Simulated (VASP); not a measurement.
Level of theory: HSE06 screened hybrid, VASP's PBE PAW potentials (set 64) (plane waves; VASP).

Input for VASP

**INCAR**
```
AEXX=0.25
ALGO=Normal
EDIFF=1E-6
ENCUT=520
GGA=PE
HFSCREEN=0.2
ISIF=2
ISMEAR=0
ISYM=3
LASPH=.TRUE.
LCHARG=.FALSE.
LHFCALC=.TRUE.
LMAXMIX=4
LREAL=.FALSE.
LWAVE=.FALSE.
NELM=60
PREC=Accurate
PRECFOCK=Fast
SIGMA=0.05
SYSTEM=SrTe
```

### POSCAR
```
SrTe
1
    0.0000000000     3.3624602352     3.3624602352
    3.3624602352     0.0000000000     3.3624602352
    3.3624602352     3.3624602352     0.0000000000
Sr Te
1 1
Direct
  0.0000000000   0.0000000000   0.0000000000
  0.5000000000   0.5000000000   0.5000000000
```

### KPOINTS
```
Automatic mesh
0
Gamma
6 6 6
0 0 0
```

KPOINTS_OPT:
```
named points and PBE's band edges
8
Reciprocal
  0.000000   0.000000   0.000000 1 ! GAMMA
  0.500000   0.000000   0.500000 1 ! X
  0.500000   0.500000   0.500000 1 ! L
  0.500000   0.250000   0.750000 1 ! W
  0.375000   0.375000   0.750000 1 ! K
  0.625000   0.250000   0.625000 1 ! U
  0.035710   0.000000   0.035710 1 ! near an edge
  0.464290   0.000000   0.464290 1 ! near an edge
```

POTCAR, in this order: Sr_sv Te (PBE.64 set). Program: vasp_std. Read from the step before: WAVECAR.

What VASP printed:

**OSZICAR**
```
       N       E                     dE             d eps       ncg     rms          rms(c)
DAV:   1    -0.947971332953E+01   -0.94797E+01   -0.10363E+00   416   0.731E+00    0.992E+00
DAV:   2    -0.948623691747E+01   -0.65236E-02   -0.22814E-02   472   0.120E+00    0.626E+00
DAV:   3    -0.948526331768E+01    0.97360E-03   -0.15995E-03   504   0.325E-01    0.376E+00
DAV:   4    -0.948489061595E+01    0.37270E-03   -0.50674E-04   456   0.157E-01    0.225E+00
DAV:   5    -0.948479922617E+01    0.91390E-04   -0.20990E-04   572   0.882E-02    0.135E+00
DAV:   6    -0.948477464683E+01    0.24579E-04   -0.46328E-05   520   0.439E-02    0.800E-01
DAV:   7    -0.948476854081E+01    0.61060E-05   -0.12732E-05   588   0.244E-02    0.475E-01
DAV:   8    -0.948476693315E+01    0.16077E-05   -0.27400E-06   472   0.117E-02    0.280E-01
DAV:   9    -0.948476754220E+01   -0.60905E-06   -0.68782E-07   332   0.690E-03
   1 F= -.94847675E+01 E0= -.94847675E+01  d E =-.848873E-16
       N       E                     dE             ncg
```

### OUTCAR
```
------------------------ aborting loop because EDIFF is reached ----------------------------------------
  FORCE on cell =-STRESS in cart. coord.  units (eV):
  Direction    XX          YY          ZZ          XY          YZ          ZX
  --------------------------------------------------------------------------------------
  Total       -0.2206017     -0.2206017     -0.2206017      0.0000000     -0.0000000      0.0000000
  in kB       -4.6485549     -4.6485549     -4.6485549      0.0000000     -0.0000000      0.0000000
  external PRESSURE =      -4.6485549 kB  Pullay stress =       0.0000000 kB
  volume of cell :       76.03
      direct lattice vectors                 reciprocal lattice vectors
     0.000000000  3.362460235  3.362460235    -0.148700643  0.148700643  0.148700643
     3.362460235  0.000000000  3.362460235     0.148700643 -0.148700643  0.148700643
     3.362460235  3.362460235  0.000000000     0.148700643  0.148700643 -0.148700643
 POSITION                                       TOTAL-FORCE (eV/Angst)
 -----------------------------------------------------------------------------------
      0.00000      0.00000      0.00000         0.000000     -0.000000     -0.000000
      3.36246      3.36246      3.36246        -0.000000      0.000000      0.000000
 -----------------------------------------------------------------------------------
    total drift:                                0.000001      0.000001      0.000001
  FREE ENERGIE OF THE ION-ELECTRON SYSTEM (eV)
  ---------------------------------------------------
  free  energy   TOTEN  =        -9.4847675422 eV

  energy  without entropy=       -9.4847675422  energy(sigma->0) =       -9.48476754

  exchange ACFDT corr.  =         0.00000000  see jH, gK, PRB 81, 115126
```
(Selected blocks of OUTCAR.)

The compound is SrTe in the rock salt structure. It was relaxed first.
